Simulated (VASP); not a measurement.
These are r2SCAN meta-GGA, VASP's PBE PAW potentials (set 64) (plane waves; VASP) values and carry that method's errors.

Input for VASP

**INCAR**
```
ALGO = Normal
EDIFF = 1E-6
EDIFFG = -0.01
ENCUT = 400
IBRION = 2
ISIF = 3
ISMEAR = 1
ISPIN = 2
LASPH = .TRUE.
LCHARG = .FALSE.
LMAXMIX = 4
LMIXTAU = .TRUE.
LORBIT = 10
LREAL = .FALSE.
LWAVE = .FALSE.
METAGGA = R2SCAN
NELM = 100
NSW = 60
PREC = Accurate
SIGMA = 0.1
SYSTEM = Co
```

**KPOINTS**
```
Automatic mesh
0
Gamma
15 15 8
0 0 0
```

**POSCAR**
```
Co
1
    2.4635955865     0.0000000000     0.0000000000
   -1.2317977933     2.1335364127     0.0000000000
    0.0000000000     0.0000000000     4.0260527160
Co
2
Direct
  0.6666670000   0.3333330000   0.2558178472
  0.3333330000   0.6666670000   0.7441821528
```

POTCAR, in this order: Co (PBE.64 set). Program: vasp_std. The INCAR's line for the spin-polarised start is left out here.

Output

File OSZICAR:
```
       N       E                     dE             d eps       ncg     rms          rms(c)
DAV:   1     0.573553929810E+02    0.57355E+02   -0.72993E+03 11815   0.137E+03
DAV:   2    -0.293494394531E+02   -0.86705E+02   -0.80286E+02 11527   0.244E+02
DAV:   3    -0.314296036422E+02   -0.20802E+01   -0.20422E+01 13893   0.533E+01
DAV:   4    -0.314657885558E+02   -0.36185E-01   -0.36177E-01 16944   0.520E+00
DAV:   5    -0.314660120271E+02   -0.22347E-03   -0.22347E-03 14522   0.422E-01    0.179E+01
DAV:   6    -0.271818422897E+02    0.42842E+01   -0.23227E+01 12836   0.101E+02    0.102E+01
DAV:   7    -0.264144238147E+02    0.76742E+00   -0.27129E+00 13788   0.328E+01    0.538E+00
DAV:   8    -0.264342393056E+02   -0.19815E-01   -0.82606E-02 15860   0.288E+00    0.203E+00
DAV:   9    -0.264164681793E+02    0.17771E-01   -0.16327E-02 15500   0.193E+00    0.694E-01
DAV:  10    -0.264143061010E+02    0.21621E-02   -0.15361E-02 15149   0.227E+00    0.298E-01
DAV:  11    -0.264145129281E+02   -0.20683E-03   -0.11110E-03 13698   0.508E-01    0.188E-01
DAV:  12    -0.264144934329E+02    0.19495E-04   -0.19664E-04 15093   0.268E-01    0.856E-02
DAV:  13    -0.264147152977E+02   -0.22186E-03   -0.52219E-04 15569   0.343E-01    0.360E-02
DAV:  14    -0.264147575811E+02   -0.42283E-04   -0.81232E-05 17824   0.119E-01    0.223E-02
DAV:  15    -0.264147653469E+02   -0.77658E-05   -0.33872E-05 15577   0.870E-02    0.261E-02
DAV:  16    -0.264147637565E+02    0.15904E-05   -0.97335E-06 15495   0.494E-02    0.772E-03
DAV:  17    -0.264147637369E+02    0.19569E-07   -0.88107E-07  7330   0.155E-02
   1 F= -.26414764E+02 E0= -.26414871E+02  d E =-.264148E+02  mag=     3.3934
```

**OUTCAR**
```
------------------------ aborting loop because EDIFF is reached ----------------------------------------
  FORCE on cell =-STRESS in cart. coord.  units (eV):
  Direction    XX          YY          ZZ          XY          YZ          ZX
  --------------------------------------------------------------------------------------
  Total        0.0027467      0.0027467      0.0003187     -0.0000000     -0.0000000      0.0000000
  in kB        0.2079595      0.2079596      0.0241313     -0.0000000     -0.0000000      0.0000000
  external PRESSURE =       0.1466835 kB  Pullay stress =       0.0000000 kB
  volume of cell :       21.16
      direct lattice vectors                 reciprocal lattice vectors
     2.463595586  0.000000000  0.000000000     0.405910778  0.234352691  0.000000000
    -1.231797793  2.133536413  0.000000000     0.000000000  0.468705382  0.000000000
     0.000000000  0.000000000  4.026052716     0.000000000  0.000000000  0.248382242
 POSITION                                       TOTAL-FORCE (eV/Angst)
 -----------------------------------------------------------------------------------
      1.23180      0.71118      1.02994         0.000000      0.000000     -0.002229
     -0.00000      1.42236      2.99612        -0.000000     -0.000000      0.002229
 -----------------------------------------------------------------------------------
    total drift:                               -0.000000      0.000000      0.000000
  FREE ENERGIE OF THE ION-ELECTRON SYSTEM (eV)
  ---------------------------------------------------
  free  energy   TOTEN  =       -26.4147637369 eV

  energy  without entropy=      -26.4150854846  energy(sigma->0) =      -26.41487099

 total charge

# of ion       s       p       d       tot
------------------------------------------
    1        0.520   0.582   7.245   8.346
    2        0.520   0.582   7.245   8.346
--------------------------------------------------
tot          1.040   1.164  14.489  16.693

 magnetization (x)

# of ion       s       p       d       tot
------------------------------------------
    1       -0.015  -0.093   1.866   1.758
    2       -0.015  -0.093   1.866   1.758
--------------------------------------------------
tot         -0.029  -0.185   3.731   3.516

 reached required accuracy - stopping structural energy minimisation
```
(Selected blocks of OUTCAR.)

The run has a spin-polarised start.

The structure comes from a computed database's Co entry (P-3m1); how it stands against other phases isn't given here. It was relaxed first. The start is the result of an earlier pass.
